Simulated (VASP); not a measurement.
These are PBE GGA, VASP's PBE PAW potentials (set 64) (plane waves; VASP 6.6.1) values and carry that method's errors.

Input for VASP

File KPOINTS:
```
Automatic
0
gamma
6 6 4
0 0 0
```

**POSCAR**
```
SnO
1
    3.8677917741     0.0000000000     0.0000000000
    0.0000000000     3.8677917741    -0.0000000000
    0.0000000000     0.0000000000     5.0526422402
Sn O
2 2
Direct
  0.5000000000   1.0064636365   0.7698231033
  1.0000000000   0.5000000000   0.2301768967
  0.5000000000   0.5000000000   1.0000000000
  0.0000000000   0.0000000000   0.0000000000
```

**INCAR**
```
# general
SYSTEM =SnO
PREC   =Accurate
ENCUT  =600
LREAL  =.FALSE.
LASPH  =.TRUE.

# electronic loop
EDIFF  =1E-7
NELM   =100
ALGO   =Normal
LMAXMIX=4

# smearing
ISMEAR =0
SIGMA  =0.05

# functional
GGA    =PE

# ions
ISIF   =2

# output
LWAVE  =.FALSE.
LCHARG =.FALSE.
```

POTCAR, in this order: Sn_d O (PBE.64 set). Program: vasp_std.

Without a dispersion term in the relaxation, distances and binding between the weakly bound layers, chains or molecules are unreliable, and so is what depends on them. Unless said otherwise, spin-orbit coupling is left out, though it shifts the bands of the heavy elements here.

Q: What does the run give for the energy per atom (σ→0), largest force, band gap (on the k-mesh)?

A: 
```yaml
energy per atom (σ→0): -5.682 eV/atom
band gap (on the k-mesh): 0.46 eV
largest_force: 0.101 eV/Å
```

### OSZICAR
```
...
DAV:  11    -0.227293735574E+02    0.13939E-02   -0.92817E-03  4136   0.855E-01    0.318E-02
DAV:  12    -0.227294835248E+02   -0.10997E-03   -0.93063E-04  2960   0.191E-01    0.536E-02
DAV:  13    -0.227294616247E+02    0.21900E-04   -0.15962E-04  4064   0.142E-01    0.810E-03
DAV:  14    -0.227294617580E+02   -0.13337E-06   -0.13929E-05  3152   0.303E-02    0.407E-03
DAV:  15    -0.227294618992E+02   -0.14116E-06   -0.13774E-06  3880   0.136E-02    0.224E-03
DAV:  16    -0.227294620324E+02   -0.13318E-06   -0.70142E-08  2032   0.271E-03    0.206E-03
DAV:  17    -0.227294620033E+02    0.29072E-07   -0.35263E-07  2568   0.415E-03
   1 F= -.22729462E+02 E0= -.22729462E+02  d E =-.329580E-12
```

The compound is SnO in the litharge structure. This cell was strained or had an atom moved on purpose.
